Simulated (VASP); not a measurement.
# LiBH4 (R3m) in VASP: single point with PBE

Aim: the single point of LiBH4 with PBE.

Program: VASP 6.6.1. These are calculated values, not measurements. Logs are shortened: lines on timing, memory, paths and dates and some standing lists are left out, and cuts for length are marked.

## 1. The cell of the first run

It takes space group R3m (No. 160, trigonal). The conventional cell has a = 4.099 Å, b = 4.099 Å, c = 10.387 Å, α = 90.00°, β = 90.00°, γ = 120.00°. Within 2.6 Å of Li (site symmetry 3m) lie 6 H at 1.92 to 2.37 Å and 3 B at 2.58 Å. B (site symmetry 3m) has 4 H at 1.22 Å within 1.6 Å. H (site symmetry m) has 1 B at 1.22 Å within 1.6 Å. H (site symmetry 3m) has 1 B at 1.22 Å within 1.6 Å.

## 2. Single point, PBE (8.40 Å³/atom)

INCAR

```
SYSTEM = LiBH4
PREC     = Accurate       ! precision mode
ENCUT    = 750            ! plane-wave cutoff, eV
EDIFF    = 1E-6           ! SCF threshold, eV
ISMEAR   = 0              ! smearing method
SIGMA    = 0.02           ! smearing width, eV
LREAL    = .False.        ! projectors in reciprocal space
LASPH    = .True.         ! aspherical terms in the spheres
NELM     = 120            ! most SCF steps
ALGO     = Normal         ! electronic algorithm
ISIF     = 2              ! what is computed and relaxed
LWAVE    = .False.        ! write WAVECAR
LCHARG   = .True.         ! write CHGCAR
GGA      = PE             ! functional
LELF     = .True.         ! ELF
LVHAR    = .True.       
NBANDS   = 14             ! bands
GGA_COMPAT= .False.
```

KPOINTS

```
regular mesh
0
Gamma
  6 6 6
  0 0 0
```

POSCAR

```
LiBH4
1.0
    2.0495789987      1.1833249708      3.4622542442
   -2.0495789987      1.1833249708      3.4622542442
    0.0000000000     -2.3666499891      3.4622542279
Li B H
1 1 4
Direct
    0.0548146657      0.0548146657      0.0548146657
    0.4867770966      0.4867770966      0.4867770966
    0.8488271656      0.3702935745      0.3702935745
    0.3702935745      0.3702935745      0.8488271656
    0.3689939232      0.3689939232      0.3689939232
    0.3702935745      0.8488271656      0.3702935745
```

Potentials or basis: VASP PAW PBE potentials, release 64 (Li_sv, B, H).

On the command line:

```console
$ cat potpaw_PBE.64/Li_sv/POTCAR potpaw_PBE.64/B/POTCAR potpaw_PBE.64/H/POTCAR > POTCAR
$ mpirun -np 1 vasp_std > vasp.out
```

OUTCAR:

```text
SYSTEM = LiBH4
   PREC = Accurate
   ENCUT = 750
   EDIFF = 1E-6
   ISMEAR = 0
   LREAL = .False.
   LASPH = .True.
   NELM = 120
   ISIF = 2
   GGA = PE

 ion  position               nearest neighbor table
   1  0.055  0.055  0.055-
   2  0.487  0.487  0.487-   4 1.22   3 1.22   6 1.22   5 1.22
   3  0.849  0.370  0.370-   2 1.22
   4  0.370  0.370  0.849-   2 1.22
   5  0.369  0.369  0.369-   2 1.22
   6  0.370  0.849  0.370-   2 1.22

  LATTYP: Found a trigonal (rhomboedric) cell.
 ALAT       =     4.1938331524
 COS(alpha) =     0.5223200382

  Lattice vectors:

 A1 = (   2.0495789987,   1.1833249708,   3.4622542442)
 A2 = (  -2.0495789987,   1.1833249708,   3.4622542442)
 A3 = (   0.0000000000,  -2.3666499891,   3.4622542279)

Analysis of symmetry for initial positions (statically):
=====================================================================
 Subroutine PRICEL returns:
 Original cell was already a primitive cell.

 Routine SETGRP: Setting up the symmetry group for a
 trigonal (rhombohedral) supercell.

 Subroutine GETGRP returns: Found  6 space group operations
 (whereof  6 operations were pure point group operations)
 out of a pool of 12 trial point group operations.

The static configuration has the point symmetry C_3v.

Analysis of symmetry for dynamics (positions and initial velocities):
=====================================================================
 Subroutine PRICEL returns:
 Original cell was already a primitive cell.

 Routine SETGRP: Setting up the symmetry group for a
 trigonal (rhombohedral) supercell.

 Subroutine GETGRP returns: Found  6 space group operations
 (whereof  6 operations were pure point group operations)
 out of a pool of 12 trial point group operations.

The dynamic configuration has the point symmetry C_3v.

 Subroutine INISYM returns: Found  6 space group operations
 (whereof  6 operations are pure point group operations),
 and found     1 'primitive' translations

----------------------------------------------------------------------------------------

                                     Primitive cell

  volume of cell :      50.3824

  direct lattice vectors                    reciprocal lattice vectors
     2.049578999  1.183324971  3.462254244     0.243952539  0.140846063  0.096276389
    -2.049578999  1.183324971  3.462254244    -0.243952539  0.140846063  0.096276389
     0.000000000 -2.366649989  3.462254228     0.000000000 -0.281692128  0.096276387

  length of vectors
     4.193833152  4.193833152  4.193833152     0.297690440  0.297690440  0.297690440

  position of ions in fractional coordinates (direct lattice)
     0.054814666  0.054814666  0.054814666
     0.486777097  0.486777097  0.486777097
     0.848827166  0.370293575  0.370293575
     0.370293575  0.370293575  0.848827166
     0.368993923  0.368993923  0.368993923
     0.370293575  0.848827166  0.370293575

  ion indices of the primitive-cell ions
   primitive index   ion index
                 1           1
                 2           2
                 3           3
                 4           4
                 5           5
                 6           6

----------------------------------------------------------------------------------------

 KPOINTS: regular mesh

Automatic generation of k-mesh.
 Grid dimensions read from file:
 generate k-points for:    6    6    6

 Generating k-lattice:

  Cartesian coordinates                     Fractional coordinates (reciprocal lattice)
     0.040658756  0.023474344  0.016046065     0.166666667  0.000000000  0.000000000
    -0.040658756  0.023474344  0.016046065     0.000000000  0.166666667  0.000000000
     0.000000000 -0.046948688  0.016046064     0.000000000  0.000000000  0.166666667

  Length of vectors
     0.049615073  0.049615073  0.049615073

  Shift w.r.t. Gamma in fractional coordinates (k-lattice)
     0.000000000  0.000000000  0.000000000

 Subroutine IBZKPT returns following result:
 ===========================================

 Found     32 irreducible k-points:

 Following reciprocal coordinates:
            Coordinates               Weight
  0.000000  0.000000  0.000000      1.000000
  0.166667  0.000000 -0.000000      6.000000
  0.333333  0.000000 -0.000000      6.000000
  0.500000  0.000000  0.000000      3.000000
  0.166667  0.166667 -0.000000      6.000000
  0.333333  0.166667  0.000000     12.000000
[... 16 lines left out ...]
  0.500000  0.500000  0.166667      6.000000
 -0.333333  0.500000  0.166667     12.000000
 [... further k-points ...]
   k-points           NKPTS =     32   k-points in BZ     NKDIM =     32   number of bands    NBANDS=     14
   number of dos      NEDOS =    301   number of ions     NIONS =      6
   total plane-waves  NPLWV =  64000
   dimension x,y,z NGX =    40 NGY =   40 NGZ =   40
   dimension x,y,z NGXF=    80 NGYF=   80 NGZF=   80
   ions per type =               1   1   4
   NGX,Y,Z   is equivalent  to a cutoff of  15.86, 15.86, 15.86 a.u.
   NGXF,Y,Z  is equivalent  to a cutoff of  31.71, 31.71, 31.71 a.u.
 SYSTEM =  LiBH4
   PREC   = accura    normal or accurate (medium, high low for compatibility)
   ISTART =      0    job   : 0-new  1-cont  2-samecut
   ICHARG =      2    charge: 1-file 2-atom 10-const
   ISPIN  =      1    spin polarized calculation?
   LNONCOLLINEAR =      F non collinear calculations
   LSORBIT =      F    spin-orbit coupling
   LASPH  =      T    aspherical Exc in radial PAW
   ENCUT  =  750.0 eV  55.12 Ry    7.42 a.u.   9.36  9.36  9.36*2*pi/ulx,y,z
   NELM   =    120;   NELMIN=  2; NELMDL= -5     # of ELM steps
   EDIFF  = 0.1E-05   stopping-criterion for ELM
   LREAL  =      F    real-space projection
   EDIFFG = 0.1E-04   stopping-criterion for IOM
   NSW    =      0    number of steps for IOM
   IBRION =     -1    ionic relax: 0-MD 1-quasi-New 2-CG
   NFREE  =      0    steps in history (QN), initial steepest desc. (CG)
   ISIF   =      2    stress and relaxation
   ISYM   =      2    0-nonsym 1-usesym 2-fastsym
   POTIM  = 0.5000    time-step for ionic-motion
   TEBEG  =    0.0;   TEEND  =   0.0 temperature during run
   PSTRESS=    0.0 pullay stress
   NELECT =      10.0000    total number of electrons
   NUPDOWN=      -1.0000    fix difference up-down
   EMIN   =  10.00;   EMAX   =-10.00  energy-range for DOS
   EFERMI =   0.00;   METHOD = LEGACY
   ISMEAR =     0;   SIGMA  =   0.02  broadening in eV -4-tet -1-fermi 0-gaus
   EFERMI_NEDOS =   21; number of points for ismear=-14 and -15
   IALGO  =     38    algorithm
   IMIX   =      4    mixing-type and parameters
     AMIX     =   0.40;   BMIX     =  1.00
     AMIX_MAG =   1.60;   BMIX_MAG =  1.00
  volume/ion in A,a.u.               =       8.40        56.67
  Fermi-wavevector in a.u.,A,eV,Ry     =   0.954953  1.804599 12.407624  0.911935
  Thomas-Fermi vector in A             =   2.083746
   LORBIT       =      0    0 simple, 1 ext, 2 COOP (PROOUT), +10 PAW based schemes
   GGA     = PE    functional components
   LHFCALC =     F    Hartree Fock is set to
   AEXX    =    0.0000 exact exchange contribution
   IVDW    =     0    specifies the selected vdW correction
   LEPSILON=     F    determine dielectric tensor
   LRPA    =     F    only Hartree local field effects (RPA)
 non-spin polarized calculation
 Gauss-broadening in eV      SIGMA  =   0.02
  energy-cutoff  :      750.00
  volume of cell :       50.38
 maximum number of plane-waves:      2370
 NGX is ok and might be reduce to    40
   NGX = 19   NGY = 19   NGZ = 19

 number of electron      10.0000001 magnetization

 Free energy of the ion-electron system (eV)
  ---------------------------------------------------
  ext. energy  EPLUGINS =         0.00000000
  ---------------------------------------------------
  free energy    TOTEN  =       -23.81788421 eV

  energy without entropy =      -23.81788421  energy(sigma->0) =      -23.81788421

 E-fermi :  -2.5956     XC(G=0):  -7.6004

 val. band max:       -2.6956127377   @ k =   0.0000   0.0000   0.0000
 cond. band min:       3.4999572759   @ k =   0.5000   0.0000   0.0000
 fundamental gap:      6.1955700136
 Fermi energy:        -2.5956335043

 k-point     1 :       0.0000    0.0000    0.0000
  band No.  band energies     occupation
      1     -46.6021      2.00000
      2      -9.9806      2.00000
      3      -2.9001      2.00000
      4      -2.6956      2.00000
      5      -2.6956      2.00000
      6       4.2721      0.00000
      7       5.8158      0.00000
      8       6.8639      0.00000
      9       6.8639      0.00000
     10       8.1291      0.00000
     11       9.2895      0.00000
     12       9.2895      0.00000
     13      12.2190      0.00000
     14      12.2190      0.00000

 k-point     2 :       0.1667    0.0000   -0.0000
  band No.  band energies     occupation
      1     -46.6021      2.00000
      2      -9.7786      2.00000
      3      -3.3907      2.00000
      4      -2.9398      2.00000
      5      -2.7690      2.00000
      6       4.3859      0.00000
      7       5.7733      0.00000
      8       6.5169      0.00000
      9       6.9485      0.00000
     10       8.8870      0.00000
     11       8.9120      0.00000
     12      10.4348      0.00000
     13      10.7717      0.00000
     14      13.7983      0.00000

 k-point     3 :       0.3333    0.0000   -0.0000
  band No.  band energies     occupation
      1     -46.6019      2.00000
      2      -9.2729      2.00000
      3      -4.6423      2.00000
      4      -3.0902      2.00000
      5      -2.9062      2.00000
      6       3.7936      0.00000
      7       6.3007      0.00000
      8       6.4696      0.00000
      9       7.4572      0.00000
     10       8.7058      0.00000
     11       9.9738      0.00000
     12      10.9296      0.00000
     13      13.5304      0.00000
     14      14.4177      0.00000
[... 324 lines left out ...]
 k-point    23 :       0.5000    0.5000    0.1667
  band No.  band energies     occupation
      1     -46.6017      2.00000
      2      -8.6290      2.00000
      3      -5.4407      2.00000
      4      -3.6232      2.00000
      5      -3.3244      2.00000
      6       4.1916      0.00000
      7       4.8484      0.00000
      8       7.5593      0.00000
      9       8.3009      0.00000
     10       9.5645      0.00000
     11      11.2985      0.00000
     12      12.1470      0.00000
     13      14.1354      0.00000
     14      14.7678      0.00000

 k-point    24 :      -0.3333    0.5000    0.1667
  band No.  band energies     occupation
      1     -46.6017      2.00000
      2      -8.4518      2.00000
      3      -5.5690      2.00000
      4      -3.7272      2.00000
      5      -3.5196      2.00000
      6       4.3615      0.00000
      7       5.1231      0.00000
      8       6.9878      0.00000
      9       8.2267      0.00000
     10      10.3170      0.00000
     11      11.2276      0.00000
     12      11.6567      0.00000
     13      14.1687      0.00000
     14      15.1158      0.00000

 [... further k-points ...]

------------------------ aborting loop because EDIFF is reached ----------------------------------------

  FORCE on cell =-STRESS in cart. coord.  units (eV):
  Direction    XX          YY          ZZ          XY          YZ          ZX
  --------------------------------------------------------------------------------------
  -------------------------------------------------------------------------------------
  Total        0.2144335      0.2144335      0.1962211      0.0000000      0.0000000     -0.0000000
  in kB        6.8190565      6.8190565      6.2398960      0.0000000      0.0000000     -0.0000000
  external PRESSURE =       6.6260030 kB  Pullay stress =       0.0000000 kB

 VOLUME and BASIS-vectors are now :
 -----------------------------------------------------------------------------
  energy-cutoff  :      750.00
  volume of cell :       50.38
      direct lattice vectors                 reciprocal lattice vectors
     2.049578999  1.183324971  3.462254244     0.243952539  0.140846063  0.096276389
    -2.049578999  1.183324971  3.462254244    -0.243952539  0.140846063  0.096276389
     0.000000000 -2.366649989  3.462254228     0.000000000 -0.281692128  0.096276387

 POSITION                                       TOTAL-FORCE (eV/Angst)
 -----------------------------------------------------------------------------------
      0.00000     -0.00000      0.56935        -0.000000     -0.000000      0.002059
      0.00000     -0.00000      5.05604        -0.000000     -0.000000      0.001517
      0.98079      0.56626      5.50296         0.002682      0.001548     -0.002024
      0.00000     -1.13252      5.50296        -0.000000     -0.003096     -0.002024
      0.00000     -0.00000      3.83265        -0.000000     -0.000000      0.002497
     -0.98079      0.56626      5.50296        -0.002682      0.001548     -0.002024
 -----------------------------------------------------------------------------------
    total drift:                                0.000000     -0.000000      0.000032

  FREE ENERGIE OF THE ION-ELECTRON SYSTEM (eV)
  ---------------------------------------------------
  free  energy   TOTEN  =       -23.8178842129 eV

  energy  without entropy=      -23.8178842129  energy(sigma->0) =      -23.81788421
```

It took 47 s on 1 thread of Intel Xeon 8481C, shared host; peak memory 0.25 GiB.

What came out:

```yaml
Free_energy: -23.8179 eV
Pressure: 0.7 GPa
Largest_force: 0.004 eV/Å
Band_gap_on_the_k_mesh: 6.20 eV (least direct gap 6.47 eV)
```

Forces on the atoms (eV/Å):
```
Li   0.000  0.000  0.002
B    0.000  0.000  0.002
H    0.003  0.002 -0.002
H    0.000 -0.003 -0.002
H    0.000  0.000  0.002
H   -0.003  0.002 -0.002
```
